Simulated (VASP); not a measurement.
An input for Quantum ESPRESSO's pw.x (written as the equivalent of a VASP run, and not itself run):

```
&CONTROL
  calculation = 'scf'
  pseudo_dir = './pseudo'
  outdir = './out'
  tprnfor = .true.
  tstress = .true.
/
&SYSTEM
  ibrav = 0
  nat = 1
  ntyp = 1
  ecutwfc = 90
  occupations = 'smearing'
  smearing = 'methfessel-paxton'
  degauss = 0.00735
  input_dft = 'pbe'
  nspin = 2
  starting_magnetization(1) = 0.22
/
&ELECTRONS
  conv_thr = 7.3e-09
  electron_maxstep = 100
/
ATOMIC_SPECIES
  Fe 55.845 Fe.upf
CELL_PARAMETERS angstrom
    -1.4049157    1.4155321    1.4049157
     1.4261486   -1.4155321    1.4261486
     1.4049157    1.4155321   -1.4049157
ATOMIC_POSITIONS crystal
  Fe   0.0000000  0.0000000  0.0000000
K_POINTS automatic
  16 16 16 0 0 0
```

Task: Translate this input to VASP (INCAR, KPOINTS, POSCAR, choice of POTCAR).

Result: One answer among several that fit: 
INCAR:
```
SYSTEM = Fe
PREC = Accurate
ENCUT = 480
EDIFF = 1E-7
NELM = 100
ALGO = Normal
LREAL = .FALSE.
LASPH = .TRUE.
ISMEAR = 1
SIGMA = 0.1
GGA = PE
LMAXMIX = 4
ISPIN = 2
MAGMOM = 2.2
LORBIT = 10
LWAVE = .FALSE.
LCHARG = .FALSE.
ISIF = 2
```

KPOINTS:
```
kpoints
0
Gamma
16 16 16
```

POSCAR:
```
Fe
1
   -1.4049156502     1.4155321413     1.4049156502
    1.4261486324    -1.4155321413     1.4261486324
    1.4049156502     1.4155321413    -1.4049156502
Fe
1
Direct
  0.0000000000   0.0000000000   0.0000000000
```

POTCAR, in this order: Fe (PBE.64 set). Program: vasp_std.

The two are equivalent in intent, not identical: the potentials are each code's own (VASP's PAW set, PseudoDojo norm-conserving files in pw.x), so ENCUT and ecutwfc are chosen apart and not converted; conv_thr bounds pw.x's estimated SCF error, while EDIFF bounds the energy change between steps; starting_magnetization is a fraction of the valence charge and MAGMOM a moment in μB, so they match only roughly.

The compound is Fe in the bcc structure. This cell was strained or had an atom moved on purpose.
